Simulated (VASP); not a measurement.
Input:

```xyz
2
Lattice="0.0000 2.9478 2.9478 2.9478 0.0000 2.9478 2.9478 2.9478 0.0000" Properties=species:S:1:pos:R:3 pbc="T T T"
Sn     0.0000     0.0000     0.0000
Sn     1.4739     1.4739     1.4739
```

Computed with r2SCAN meta-GGA, VASP's PBE PAW potentials (set 64) (plane waves; VASP 6.6.1). Numerical set-up: 500 eV cut-off, 8×8×8 Γ-centred mesh, Gaussian smearing of 0.050 eV, potentials Sn_d.

The starting cell is already compressed, with a calculated pressure of about 30 GPa. Energy and stress use the plane-wave basis of this cell.

**Question.** The ions, cell shape and volume at an external pressure of 45.0 GPa are relaxed. Predict the relaxed structure.

**Answer.** 
```xyz
2
Lattice="0.0000 2.8711 2.8711 2.8711 0.0000 2.8711 2.8711 2.8711 0.0000" Properties=species:S:1:pos:R:3 pbc="T T T"
Sn     0.0000     0.0000     0.0000
Sn     1.4355     1.4355     1.4355
```
Space group Fd-3m (227), at a tolerance of 0.03 Å.

**Question.** How do energy and volume change from the first to the last step?

**Answer.** The energy (σ→0) changes by +451.5 meV/atom and the volume by -7.6 %, in 5 ionic steps.

The compound is Sn in the diamond structure, grey tin, stable below 13 °C at ambient pressure. This run relaxes it under an external pressure of 45 GPa, where real tin takes denser, metallic structures, so the compressed diamond cell is hypothetical. Symmetry was kept, so distortions that lower it aren't found.
